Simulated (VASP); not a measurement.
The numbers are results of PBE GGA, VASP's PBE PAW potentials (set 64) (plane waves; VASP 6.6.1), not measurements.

VASP input:

File POSCAR:
```
Li2Se
1
    0.0000000000     2.9760450000     2.9760450000
    2.9760450000     0.0000000000     2.9760450000
    2.9760450000     2.9760450000     0.0000000000
Li Se
2 1
Direct
  0.7500000000   0.7500000000   0.7500000000
  0.2500000000   0.2500000000   0.2500000000
  0.0000000000   0.0000000000   0.0000000000
```

INCAR:
```
# general
SYSTEM   =  Li2Se
PREC     =  Accurate
ENCUT    =  400
LREAL    =  .FALSE.   # projection in real space or not
LASPH    =  .TRUE.

# electronic loop
EDIFF    =  1E-6
NELM     =  100
ALGO     =  Normal   # blocked Davidson
LMAXMIX  =  4   # l cut-off of mixed one-centre charges

# smearing
ISMEAR   =  -1   # Fermi-Dirac
SIGMA    =  0.01   # width (eV)

# functional
GGA      =  PE

# ions
ISIF     =  2

# output
LWAVE    =  .FALSE.
LCHARG   =  .FALSE.
```

KPOINTS:
```
K-points
0
G
 7 7 7
```

POTCAR, in this order: Li_sv Se (PBE.64 set). Program: vasp_std.

The resulting files:

### OUTCAR
```
 ion  position               nearest neighbor table
   1  0.750  0.750  0.750-   3 2.58   3 2.58   3 2.58   3 2.58
   2  0.250  0.250  0.250-   3 2.58   3 2.58   3 2.58   3 2.58
   3  0.000  0.000  0.000-   1 2.58   1 2.58   1 2.58   2 2.58   2 2.58   2 2.58   1 2.58   2 2.58
  LATTYP: Found a face centered cubic cell.
 ALAT       =     5.9520900000
 Subroutine PRICEL returns:
 Original cell was already a primitive cell.
 Subroutine GETGRP returns: Found 48 space group operations
The static configuration has the point symmetry O_h .
The dynamic configuration has the point symmetry O_h .
 Subroutine INISYM returns: Found 48 space group operations
 Subroutine IBZKPT returns following result:
 Found     20 irreducible k-points:

 Following reciprocal coordinates:
            Coordinates               Weight
  0.000000  0.000000  0.000000      1.000000
  0.142857  0.000000  0.000000      8.000000
  0.285714  0.000000  0.000000      8.000000
  0.428571  0.000000  0.000000      8.000000
  0.142857  0.142857  0.000000      6.000000
  0.285714  0.142857  0.000000     24.000000
  0.428571  0.142857  0.000000     24.000000
 -0.428571  0.142857  0.000000     24.000000
 -0.285714  0.142857  0.000000     24.000000
 -0.142857  0.142857  0.000000     12.000000
  0.285714  0.285714  0.000000      6.000000
  0.428571  0.285714  0.000000     24.000000
 -0.428571  0.285714  0.000000     24.000000
 -0.285714  0.285714  0.000000     12.000000
  0.428571  0.428571  0.000000      6.000000
 -0.428571  0.428571  0.000000     12.000000
  0.428571  0.285714  0.142857     24.000000
 -0.428571  0.285714  0.142857     48.000000
 -0.428571  0.428571  0.142857     24.000000
 -0.285714  0.428571  0.142857     24.000000
   k-points           NKPTS =     20   k-points in BZ     NKDIM =     20   number of bands    NBANDS=     10
   number of dos      NEDOS =    301   number of ions     NIONS =      3
   total plane-waves  NPLWV =  21952
...
```

File OSZICAR:
```
       N       E                     dE             d eps       ncg     rms          rms(c)
DAV:   1     0.339999677258E+02    0.34000E+02   -0.51477E+03   400   0.991E+02
DAV:   2    -0.536682429075E+01   -0.39367E+02   -0.36947E+02   472   0.177E+02
DAV:   3    -0.112518555636E+02   -0.58850E+01   -0.58739E+01   774   0.507E+01
DAV:   4    -0.113700733180E+02   -0.11822E+00   -0.11819E+00   514   0.985E+00
DAV:   5    -0.113726622620E+02   -0.25889E-02   -0.25888E-02   638   0.113E+00    0.290E+00
DAV:   6    -0.111840544572E+02    0.18861E+00   -0.33107E-01   426   0.255E+00    0.181E+00
DAV:   7    -0.111720065370E+02    0.12048E-01   -0.16098E-01   536   0.198E+00    0.756E-01
DAV:   8    -0.111798676507E+02   -0.78611E-02   -0.20393E-02   504   0.104E+00    0.195E-01
DAV:   9    -0.111800072422E+02   -0.13959E-03   -0.11631E-03   544   0.210E-01    0.934E-02
DAV:  10    -0.111803471788E+02   -0.33994E-03   -0.57737E-04   420   0.155E-01    0.356E-02
DAV:  11    -0.111803485964E+02   -0.14176E-05   -0.32367E-05   520   0.404E-02    0.535E-03
DAV:  12    -0.111803512838E+02   -0.26874E-05   -0.65361E-06   438   0.176E-02    0.118E-03
DAV:  13    -0.111803513759E+02   -0.92147E-07   -0.56978E-08   370   0.255E-03
   1 F= -.11180351E+02 E0= -.11180351E+02  d E =-.553996E-17
```

### OUTCAR
```
------------------------ aborting loop because EDIFF is reached ----------------------------------------
  FORCE on cell =-STRESS in cart. coord.  units (eV):
  Direction    XX          YY          ZZ          XY          YZ          ZX
  --------------------------------------------------------------------------------------
  Total       -0.3209316     -0.3209316     -0.3209316      0.0000000      0.0000000     -0.0000000
  in kB       -9.7538172     -9.7538172     -9.7538172      0.0000000      0.0000000     -0.0000000
  external PRESSURE =      -9.7538172 kB  Pullay stress =       0.0000000 kB
  volume of cell :       52.72
      direct lattice vectors                 reciprocal lattice vectors
     0.000000000  2.976045000  2.976045000    -0.168008212  0.168008212  0.168008212
     2.976045000  0.000000000  2.976045000     0.168008212 -0.168008212  0.168008212
     2.976045000  2.976045000  0.000000000     0.168008212  0.168008212 -0.168008212
 POSITION                                       TOTAL-FORCE (eV/Angst)
 -----------------------------------------------------------------------------------
      4.46407      4.46407      4.46407         0.000000      0.000000      0.000000
      1.48802      1.48802      1.48802         0.000000     -0.000000     -0.000000
      0.00000      0.00000      0.00000        -0.000000      0.000000      0.000000
 -----------------------------------------------------------------------------------
    total drift:                                0.000000      0.000000      0.000000
  FREE ENERGIE OF THE ION-ELECTRON SYSTEM (eV)
  ---------------------------------------------------
  free  energy   TOTEN  =       -11.1803513759 eV

  energy  without entropy=      -11.1803513759  energy(sigma->0) =      -11.18035138
```
(Selected blocks of OUTCAR.)

At this cut-off the stress carries a Pulay error, which pulls relaxed volumes low.

The structure comes from a computed database's Li2Se entry; how it stands against other phases isn't given here. The cell was not relaxed at this level.
